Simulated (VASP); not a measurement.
# A VASP study of YbGe2 (RPBE + D4): structure first, properties next, part 3 of 6

Wanted: the relaxed cell of YbGe2 and its properties. The cell is invented: it takes the structure of COD entry 1540298, YbSi2 (space group 191 there), with some of its atoms replaced by other elements, volume scaled by an estimate. It may not be a known or stable phase.

VASP 6.6.1; RPBE with D4, spin-polarised from a ferromagnetic start; plane waves and PAW (Yb, Ge_d); invented cell.

Still holding for the runs below: The k-mesh is coarse for a metal.

So far. Step 3 (Full relaxation (RPBE + D4)): It ends with forces that vanish by symmetry and a pressure of -0.06 GPa.

### 4. Second relaxation

A relaxation keeps the plane waves of the cell it began with, so it is repeated from the new cell, on a basis made for it.

The input, INCAR:

```
SYSTEM = YbGe2
PREC = Accurate
ENCUT = 450
EDIFF = 1E-06
NELM = 150
ISMEAR = -1
SIGMA = 0.05
LREAL = .FALSE.
ALGO = Normal
GGA = RP
IVDW = 13
NBANDS = 33
ISPIN = 2
MAGMOM = 1 0 0
LMAXMIX = 6
AMIX = 0.2
BMIX = 1E-04
AMIX_MAG = 0.8
BMIX_MAG = 1E-04
LORBIT = 11
LWAVE = .FALSE.
LCHARG = .FALSE.
IBRION = 2
NSW = 60
ISIF = 3
EDIFFG = -0.01
```

The input, POSCAR:

```
YbGe2
1.0
    4.3057191901      0.0000000553      0.0000000000
   -2.1528589917      3.7288623122      0.0000000000
    0.0000000000      0.0000000000      3.9683511458
Yb Ge
1 2
Direct
    0.0000000000      0.0000000000      0.0000000000
    0.3333333300      0.6666666700      0.5000000000
    0.6666666700      0.3333333300      0.5000000000
```

The input, KPOINTS:

```
Automatic mesh
0
Gamma
5 5 5
0 0 0
```

PAW data sets: Yb and Ge_d (PBE family, release 64).

Command:

```sh
$ mpirun -np 1 vasp_std
```

The log of the run:

```text
[... set-up lines as in an earlier step ...]
 entering main loop
       N       E                     dE             d eps       ncg     rms          rms(c)
DAV:   1     0.376329749256E+03    0.37633E+03   -0.19958E+04  2773   0.787E+03
DAV:   2     0.585384918013E+02   -0.31779E+03   -0.30777E+03  2532   0.105E+03
DAV:   3    -0.523587111333E+01   -0.63774E+02   -0.62870E+02  2358   0.214E+02
DAV:   4    -0.118338612358E+02   -0.65980E+01   -0.65138E+01  3501   0.687E+01
DAV:   5    -0.126437097636E+02   -0.80985E+00   -0.80315E+00  3704   0.206E+01    0.222E+01
DAV:   6    -0.127406112184E+02   -0.96901E-01   -0.70806E-01  3592   0.688E+00    0.174E+01
DAV:   7    -0.128588848193E+02   -0.11827E+00   -0.56683E-01  3056   0.210E+01    0.129E+01
DAV:   8    -0.127354143811E+02    0.12347E+00   -0.51617E-01  3096   0.266E+01    0.599E+00
DAV:   9    -0.127165175013E+02    0.18897E-01   -0.97592E-02  3312   0.881E+00    0.287E+00
DAV:  10    -0.127139077344E+02    0.26098E-02   -0.46316E-02  3152   0.828E+00    0.313E+00
DAV:  11    -0.127198829949E+02   -0.59753E-02   -0.26787E-02  3508   0.309E+00    0.239E+00
DAV:  12    -0.127092045081E+02    0.10678E-01   -0.22870E-02  3159   0.502E+00    0.713E-01
DAV:  13    -0.127118456989E+02   -0.26412E-02   -0.37559E-03  3512   0.111E+00    0.443E-01
DAV:  14    -0.127109549026E+02    0.89080E-03   -0.14252E-03  3480   0.111E+00    0.318E-01
DAV:  15    -0.127113427927E+02   -0.38789E-03   -0.83976E-04  3280   0.772E-01    0.175E-01
DAV:  16    -0.127113057586E+02    0.37034E-04   -0.12819E-04  3464   0.218E-01    0.151E-01
DAV:  17    -0.127113236835E+02   -0.17925E-04   -0.46554E-05  3392   0.537E-02    0.133E-01
DAV:  18    -0.127113407405E+02   -0.17057E-04   -0.48979E-06  2184   0.525E-02    0.816E-02
DAV:  19    -0.127113581851E+02   -0.17445E-04   -0.89998E-06  2648   0.887E-02    0.387E-02
DAV:  20    -0.127113592222E+02   -0.10371E-05   -0.32814E-06  1984   0.437E-02    0.189E-02
DAV:  21    -0.127113591247E+02    0.97505E-07   -0.84405E-07  1256   0.290E-02
   1 F= -.14489610E+02 E0= -.14483082E+02  d E =-.144896E+02  mag=     0.0011
 curvature:   0.00 expect dE= 0.000E+00 dE for cont linesearch  0.000E+00
 trial: gam= 0.00000 g(F)=  0.768E-44 g(S)=  0.264E-03 ort = 0.000E+00 (trialstep = 0.100E+01)
 search vector abs. value=  0.264E-03
 bond charge predicted
       N       E                     dE             d eps       ncg     rms          rms(c)
DAV:   1    -0.127490606013E+02   -0.37701E-01   -0.16034E-01  3614   0.981E+00    0.475E+00
DAV:   2    -0.128754253710E+02   -0.12636E+00   -0.65424E-01  2659   0.300E+01    0.628E+00
DAV:   3    -0.127168311891E+02    0.15859E+00   -0.21354E-01  2813   0.233E+01    0.179E+00
DAV:   4    -0.127105574175E+02    0.62738E-02   -0.64215E-02  3281   0.841E+00    0.128E+00
DAV:   5    -0.127064162379E+02    0.41412E-02   -0.85647E-03  3447   0.177E+00    0.593E-01
DAV:   6    -0.127055299546E+02    0.88628E-03   -0.13316E-03  3736   0.612E-01    0.319E-01
DAV:   7    -0.127050986495E+02    0.43131E-03   -0.13818E-03  3872   0.877E-01    0.132E-01
DAV:   8    -0.127051446294E+02   -0.45980E-04   -0.31378E-04  3192   0.144E-01    0.996E-02
DAV:   9    -0.127051706645E+02   -0.26035E-04   -0.50526E-05  3744   0.981E-02    0.755E-02
DAV:  10    -0.127051756934E+02   -0.50289E-05   -0.95503E-06  2690   0.467E-02    0.668E-02
DAV:  11    -0.127051740083E+02    0.16851E-05   -0.25293E-06  1784   0.259E-02    0.838E-02
DAV:  12    -0.127051785327E+02   -0.45244E-05   -0.31818E-06  2391   0.298E-02    0.238E-02
DAV:  13    -0.127051774141E+02    0.11185E-05   -0.13553E-06  1569   0.327E-02    0.416E-02
DAV:  14    -0.127051766744E+02    0.73974E-06   -0.44015E-07  1261   0.173E-02
   2 F= -.14489813E+02 E0= -.14483317E+02  d E =-.202857E-03  mag=     0.0000
[...]
3 F= -.14489679E+02 E0= -.14483150E+02  d E =-.694305E-04  mag=     0.0000
[...]
4 F= -.14489657E+02 E0= -.14483131E+02  d E =-.470648E-04  mag=     0.0000
[...]
5 F= -.14489667E+02 E0= -.14483154E+02  d E =-.569678E-04  mag=    -0.0000
[...]
6 F= -.14489675E+02 E0= -.14483161E+02  d E =-.651030E-04  mag=     0.0000
[...]
7 F= -.14489787E+02 E0= -.14483274E+02  d E =-.111730E-03  mag=     0.0000
[...]
8 F= -.14489705E+02 E0= -.14483182E+02  d E =-.295888E-04  mag=     0.0000
 curvature:  -0.03 expect dE=-0.202E-04 dE for cont linesearch -0.195E-04
 ZBRENT: interpolating
 opt :   0.0337  next Energy=   -14.489715 (dE=-0.397E-04)
 bond charge predicted
       N       E                     dE             d eps       ncg     rms          rms(c)
DAV:   1    -0.127098494524E+02   -0.39359E-03   -0.39027E-04  3474   0.498E-01    0.194E-01
DAV:   2    -0.127100336391E+02   -0.18419E-03   -0.10264E-03  2756   0.111E+00    0.247E-01
DAV:   3    -0.127097819680E+02    0.25167E-03   -0.60747E-04  2750   0.885E-01    0.658E-02
DAV:   4    -0.127097684652E+02    0.13503E-04   -0.27216E-05  3261   0.136E-01    0.148E-02
DAV:   5    -0.127097658727E+02    0.25924E-05   -0.52167E-06  2921   0.250E-02    0.181E-02
DAV:   6    -0.127097651835E+02    0.68921E-06   -0.20679E-06  2267   0.184E-02
   9 F= -.14489691E+02 E0= -.14483173E+02  d E =-.159684E-04  mag=     0.0000
 curvature:  -0.02 expect dE=-0.642E-07 dE for cont linesearch -0.570E-12
 trial: gam= 0.00534 g(F)=  0.789E-45 g(S)=  0.381E-05 ort = 0.152E-06 (trialstep = 0.266E+00)
 search vector abs. value=  0.383E-05
 reached required accuracy - stopping structural energy minimisation
```

Run time: 3.8 min. Hardware: 1 MPI rank of AMD EPYC 9R45, shared host; peak memory 0.2 GiB.

Parts of OUTCAR (step 4):

```text
  LATTYP: Found a hexagonal cell.
 ALAT       =     4.3057191901
 C/A-ratio  =     0.9216465289

The static configuration has the point symmetry D_6h.

 Found     15 irreducible k-points:

   ENCUT  =  450.0 eV  33.07 Ry    5.75 a.u.   7.45  7.45  6.86*2*pi/ulx,y,z

   NELECT =      52.0000    total number of electrons

 E-fermi :   5.3294

 spin component 1
 k-point     1 :       0.0000    0.0000    0.0000
  band No.  band energies     occupation
    ...
     22       4.7952      0.99998
     23       4.7952      0.99998
     24       4.8719      0.99989
     25       4.9309      0.99965
     26       5.0776      0.99354
     27       5.3413      0.44111
     28       7.0803      0.00000
     29       7.0804      0.00000
     30       8.2968      0.00000
     31       9.4161      0.00000
    ...

 k-point     2 :       0.2000    0.0000    0.0000
  band No.  band energies     occupation
    ...
     22       4.8017      0.99997
     23       4.8029      0.99997
     24       4.8812      0.99987
     25       4.9195      0.99973
     26       5.0181      0.99803
     27       5.8559      0.00003
     28       6.9631      0.00000
     29       7.6727      0.00000
     30       8.8518      0.00000
     31       9.1472      0.00000
    ...

 k-point     3 :       0.4000    0.0000    0.0000
  band No.  band energies     occupation
    ...
     22       4.8143      0.99997
     23       4.8160      0.99997
     24       4.8415      0.99994
     25       4.8970      0.99982
     26       4.9132      0.99976
     27       7.3976      0.00000
     28       7.6385      0.00000
     29       8.7869      0.00000
     30       8.8336      0.00000
     31       9.4032      0.00000
    ...

 k-point     4 :       0.2000    0.2000    0.0000
  band No.  band energies     occupation
    ...
     21       4.8036      0.99997
     22       4.8206      0.99996
     23       4.8244      0.99996
     24       4.8383      0.99995
     25       4.9548      0.99944
     26       5.6023      0.00425
     27       6.1314      0.00000
     28       7.0023      0.00000
     29       7.7696      0.00000
     30       9.2819      0.00000
    ...

  DFT-D4 for vdW energy calculation

  Edisp (eV):   -1.77993

  Total       0.00704     0.00704    -0.01175     0.00000     0.00000     0.00000
  in kB       0.17715     0.17715    -0.29568     0.00000     0.00000     0.00000
  external pressure =        0.02 kB  Pullay stress =        0.00 kB

  energy-cutoff  :      450.00
  volume of cell :       63.65
      direct lattice vectors                 reciprocal lattice vectors
     4.304458310  0.000000055 -0.000000000     0.232317267  0.134128395  0.000000000
    -2.152228552  3.727770358  0.000000000    -0.000000003  0.268256866  0.000000000
    -0.000000000 -0.000000000  3.966966130     0.000000000 -0.000000000  0.252081809

 POSITION                                       TOTAL-FORCE (eV/Angst)
 -----------------------------------------------------------------------------------
      0.00000      0.00000      0.00000        -0.000000      0.000000      0.000000
      0.00000      2.48518      1.98348         0.000000      0.000000      0.000000
      2.15223      1.24259      1.98348         0.000000     -0.000000     -0.000000
 -----------------------------------------------------------------------------------
    total drift:                               -0.000000      0.000000      0.000000

  FREE ENERGIE OF THE ION-ELECTRON SYSTEM (eV)
  ---------------------------------------------------
  free  energy   TOTEN  =       -14.4896909826 eV

  energy  without entropy=      -14.4766549719  energy(sigma->0) =      -14.48317298

 total charge
# of ion       s       p       d       f       tot
--------------------------------------------------
    1        2.112   6.049   0.421  13.577  22.159
    2        1.169   1.209  10.033   0.000  12.411
    3        1.169   1.209  10.033   0.000  12.411
--------------------------------------------------
tot          4.449   8.466  20.488  13.577  46.980

 magnetization (x)
# of ion       s       p       d       f       tot
--------------------------------------------------
    1       -0.000  -0.000  -0.000   0.000  -0.000
    2       -0.000  -0.000  -0.000   0.000  -0.000
    3       -0.000  -0.000  -0.000   0.000  -0.000
--------------------------------------------------
tot         -0.000  -0.000  -0.000   0.000  -0.000

[... 5 parts as in an earlier step ...]

[... 5 further parts left out ...]
```

Little changed from the start: no atom moved by 0.005 Å and no cell edge by 0.1 %.

Numbers from this step:

- energy at zero smearing: -14.48 eV
- Fermi energy: 5.329 eV
- pressure: 0.001954 GPa
- SCF cycles over all ionic steps: 95

It ends with forces that vanish by symmetry and a pressure of 0.00 GPa. The volume moved by only 0.09 %, so the volume is settled.

### 5. Density, ELF and potential (RPBE + D4)

A single point on the relaxed cell gives a clean self-consistent state, with density, ELF and potential written out.

Changes to INCAR since step 4:

```diff
@@ -21,6 +21,5 @@
 LWAVE = .FALSE.
-LCHARG = .FALSE.
-IBRION = 2
-NSW = 60
-ISIF = 3
-EDIFFG = -0.01
+LCHARG = .TRUE.
+ISIF = 2
+LELF = .TRUE.
+LVHAR = .TRUE.
```

The input, POSCAR:

```
YbGe2
1.0
    4.3044583100      0.0000000551      0.0000000000
   -2.1522285520      3.7277703580      0.0000000000
    0.0000000000      0.0000000000      3.9669661297
Yb Ge
1 2
Direct
    0.0000000000      0.0000000000      0.0000000000
    0.3333333300      0.6666666700      0.5000000000
    0.6666666700      0.3333333300      0.5000000000
```

KPOINTS is that of step 4.

Command:

```sh
$ mpirun -np 1 vasp_std
```

The log of the run:

```text
[... set-up lines as in an earlier step ...]
 entering main loop
       N       E                     dE             d eps       ncg     rms          rms(c)
DAV:   1     0.356990123775E+03    0.35699E+03   -0.19896E+04  2837   0.790E+03
DAV:   2     0.539006250543E+02   -0.30309E+03   -0.29322E+03  2540   0.101E+03
DAV:   3    -0.540596438595E+01   -0.59307E+02   -0.58501E+02  2307   0.206E+02
DAV:   4    -0.119296303813E+02   -0.65237E+01   -0.64545E+01  3558   0.682E+01
DAV:   5    -0.126521727154E+02   -0.72254E+00   -0.71929E+00  3711   0.203E+01    0.222E+01
DAV:   6    -0.127401540080E+02   -0.87981E-01   -0.61087E-01  3576   0.657E+00    0.174E+01
DAV:   7    -0.129103797587E+02   -0.17023E+00   -0.72107E-01  3024   0.235E+01    0.135E+01
DAV:   8    -0.127026100513E+02    0.20777E+00   -0.45268E-01  3032   0.248E+01    0.610E+00
DAV:   9    -0.127095859182E+02   -0.69759E-02   -0.79723E-02  3296   0.602E+00    0.322E+00
DAV:  10    -0.127124098442E+02   -0.28239E-02   -0.27093E-02  3168   0.611E+00    0.301E+00
DAV:  11    -0.127168849384E+02   -0.44751E-02   -0.20389E-02  3478   0.293E+00    0.224E+00
DAV:  12    -0.127064548376E+02    0.10430E-01   -0.17971E-02  3248   0.438E+00    0.841E-01
DAV:  13    -0.127092769920E+02   -0.28222E-02   -0.29038E-03  3552   0.114E+00    0.394E-01
DAV:  14    -0.127091185825E+02    0.15841E-03   -0.76635E-04  3544   0.594E-01    0.331E-01
DAV:  15    -0.127095172668E+02   -0.39868E-03   -0.63623E-04  3104   0.781E-01    0.171E-01
DAV:  16    -0.127095404850E+02   -0.23218E-04   -0.12867E-04  3471   0.148E-01    0.886E-02
DAV:  17    -0.127095407828E+02   -0.29771E-06   -0.19405E-05  2888   0.939E-02    0.546E-02
DAV:  18    -0.127095502964E+02   -0.95136E-05   -0.53564E-06  2368   0.503E-02    0.469E-02
DAV:  19    -0.127095487135E+02    0.15828E-05   -0.67935E-06  2264   0.854E-02    0.184E-02
DAV:  20    -0.127095486312E+02    0.82298E-07   -0.37602E-06  2264   0.509E-02
   1 F= -.14489474E+02 E0= -.14482958E+02  d E =-.130332E-01  mag=    -0.0013
```

Elapsed: 48 s, on 1 MPI rank; peak memory 0.19 GiB.

From OUTCAR (step 5):

```text
   NELECT =      52.0000    total number of electrons

 E-fermi :   5.3294

 spin component 1
 k-point     1 :       0.0000    0.0000    0.0000
  band No.  band energies     occupation
    ...
     22       4.7958      0.99998
     23       4.7958      0.99998
     24       4.8726      0.99989
     25       4.9317      0.99965
     26       5.0781      0.99347
     27       5.3411      0.44178
     28       7.0804      0.00000
     29       7.0804      0.00000
     30       8.2972      0.00000
     31       9.4160      0.00000
    ...

 k-point     2 :       0.2000    0.0000    0.0000
  band No.  band energies     occupation
    ...
     22       4.8024      0.99997
     23       4.8036      0.99997
     24       4.8819      0.99987
     25       4.9200      0.99972
     26       5.0187      0.99800
     27       5.8559      0.00003
     28       6.9633      0.00000
     29       7.6726      0.00000
     30       8.8518      0.00000
     31       9.1471      0.00000
    ...

  DFT-D4 for vdW energy calculation

  Edisp (eV):   -1.77993

  Total      -0.08163    -0.08163    -0.10833    -0.00000     0.00000     0.00000
  in kB      -2.05465    -2.05465    -2.72671    -0.00000     0.00000     0.00000
  external pressure =       -2.28 kB  Pullay stress =        0.00 kB

 POSITION                                       TOTAL-FORCE (eV/Angst)
 -----------------------------------------------------------------------------------
      0.00000      0.00000      0.00000        -0.000000     -0.000000      0.000000
      0.00000      2.48518      1.98348         0.000000     -0.000000     -0.000000
      2.15223      1.24259      1.98348        -0.000000      0.000000      0.000000
 -----------------------------------------------------------------------------------
    total drift:                               -0.000000      0.000000      0.000000

  FREE ENERGIE OF THE ION-ELECTRON SYSTEM (eV)
  ---------------------------------------------------
  free  energy   TOTEN  =       -14.4894744303 eV

  energy  without entropy=      -14.4764412589  energy(sigma->0) =      -14.48295784

 magnetization (x)
# of ion       s       p       d       f       tot
--------------------------------------------------
    1        0.000   0.000   0.000  -0.000  -0.000
    2        0.000   0.000   0.000   0.000   0.000
    3        0.000   0.000   0.000   0.000   0.000
--------------------------------------------------
tot          0.000   0.000   0.000  -0.000  -0.000

[... 6 parts as in an earlier step ...]

[... 16 further parts left out ...]
```

With spin, VASP writes an ELF for each channel.

This step gave:

```
SCF cycles                                        : 20
pressure                                          : -0.2279 GPa
moment of the cell, from the last line of the log : 0 μB
```

Valence electrons inside each PAW sphere by angular momentum. Sphere charges, by row:

| atom | s (e) | p (e) | d (e) | f (e) | tot (e) |
| --- | --- | --- | --- | --- | --- |
| Yb1 | 2.112 | 6.049 | 0.421 | 13.58 | 22.16 |
| Ge2 | 1.169 | 1.208 | 10.03 | 0 | 12.41 |
| Ge3 | 1.169 | 1.208 | 10.03 | 0 | 12.41 |

Electrostatic potential energy in the ab plane at fractional z = 0.500, with atoms of Ge within 0.2 Å of it. With pseudopotentials it is smooth inside the atoms' cores, unlike the true potential.

Ten even steps from '_' (-58 eV) to '@' (1 eV), each cell a mean:
```
@@@@@@@@@@%%%%%%%%@@@@@@@@@@
@@@@@@%%**====++##@@@@@@@@@@
@@@@%%++::....==##@@@@@@@@@@
@@@@**::______==##@@@@@@@@@@
@@##--..____::**%%@@@@%%@@@@
%%##--....::++%%%%##**++##%%
%%##++====**%%%%**--::::++%%
@@@@%%%%%%@@%%++::____..++%%
@@@@@@@@@@@@##--______::**@@
@@@@@@@@@@@@**::____::++%%@@
@@@@@@@@@@%%**------**%%@@@@
@@@@@@@@@@@@%%****##@@@@@@@@
@@@@@@@@@@@@@@%%@@@@@@@@@@@@
```
Columns run along a (4.3 Å; values clipped at the 3rd and 97th percentile), rows up along b (4.3 Å). Atoms in or near the plane, at fractional coordinates: Ge at (0.33, 0.67), Ge at (0.67, 0.33).

Valence density in the ab plane at fractional z = 0.500, with atoms of Ge within 0.2 Å of it. It is the smooth field of the valence electrons, not physical close to the nuclei.

Values in e/Å³, 13 rows by 14 columns, each cell a mean:
```
 0  0  0  0  0  0  0  0  0  0  0  0  0  0
 0  0  0  0  1  2  2  1  0  0  0  0  0  0
 0  0  0  1  4  8  7  2  1  0  0  0  0  0
 0  0  1  5 13 15 10  2  0  0  0  0  0  0
 0  1  2  9 16 13  6  1  0  0  0  0  0  0
 0  1  3  7  9  5  1  0  0  1  1  1  1  0
 0  1  1  2  2  1  0  0  1  3  5  4  1  0
 0  0  0  0  0  0  0  1  5 12 13  7  1  0
 0  0  0  0  0  0  1  4 11 17 13  5  1  0
 0  0  0  0  0  0  1  5 10 11  6  1  0  0
 0  0  0  0  0  0  1  2  4  3  1  0  0  0
 0  0  0  0  0  0  0  1  1  1  0  0  0  0
 0  0  0  0  0  0  0  0  0  0  0  0  0  0
```
Columns run along a (4.3 Å), rows up along b (4.3 Å). Atoms in or near the plane, at fractional coordinates: Ge at (0.33, 0.67), Ge at (0.67, 0.33).

ELF of up spins in the ab plane at fractional z = 0.500, with atoms of Ge within 0.2 Å of it. It is the smooth field of the valence electrons, not physical close to the nuclei.

Values, 13 rows by 14 columns, each cell a mean:
```
0.20 0.24 0.32 0.41 0.46 0.48 0.49 0.48 0.47 0.46 0.39 0.30 0.22 0.19
0.26 0.32 0.41 0.45 0.45 0.44 0.44 0.47 0.45 0.45 0.39 0.30 0.24 0.23
0.34 0.42 0.45 0.44 0.34 0.24 0.25 0.41 0.45 0.45 0.39 0.33 0.31 0.31
0.44 0.46 0.45 0.31 0.19 0.20 0.18 0.42 0.45 0.46 0.43 0.42 0.42 0.42
0.50 0.47 0.42 0.20 0.21 0.20 0.31 0.47 0.49 0.49 0.45 0.44 0.45 0.47
0.52 0.48 0.41 0.24 0.21 0.33 0.46 0.50 0.50 0.47 0.45 0.45 0.46 0.48
0.52 0.48 0.46 0.42 0.43 0.47 0.50 0.51 0.47 0.37 0.29 0.34 0.47 0.49
0.51 0.46 0.44 0.44 0.46 0.50 0.50 0.46 0.31 0.19 0.16 0.26 0.46 0.48
0.46 0.45 0.44 0.44 0.45 0.48 0.46 0.37 0.18 0.27 0.19 0.33 0.46 0.47
0.36 0.35 0.36 0.37 0.42 0.45 0.45 0.31 0.17 0.18 0.29 0.44 0.45 0.43
0.27 0.26 0.27 0.33 0.43 0.44 0.46 0.42 0.37 0.41 0.45 0.44 0.42 0.33
0.20 0.21 0.25 0.33 0.42 0.46 0.46 0.48 0.48 0.46 0.45 0.41 0.32 0.25
0.18 0.20 0.26 0.34 0.43 0.50 0.52 0.52 0.52 0.49 0.42 0.33 0.25 0.20
```
Columns run along a (4.3 Å), rows up along b (4.3 Å). Atoms in or near the plane, at fractional coordinates: Ge at (0.33, 0.67), Ge at (0.67, 0.33).

In this run the pressure is -0.23 GPa, small enough to go on.

(Continued in part 4 of 6.)

[Lines on the potential files, build, host, timing and source positions are cut from VASP's logs without a mark.]

[Logs are printed without paths, hosts, clocks, repeated set-up lines and the standing remarks that a program may print on its own settings, such as how far it seeks lower states.]

[Hosts, paths, dates, database ids (printed as entryN), source tags and the programs' standing remarks are cut or masked in the printed files.]

[A measured line is paired with the nearest computed mode of its activity, which favours agreement.]

[In band tables of VASP the shares of atoms and orbitals are scaled to a sum of 1 inside the atoms' spheres.]
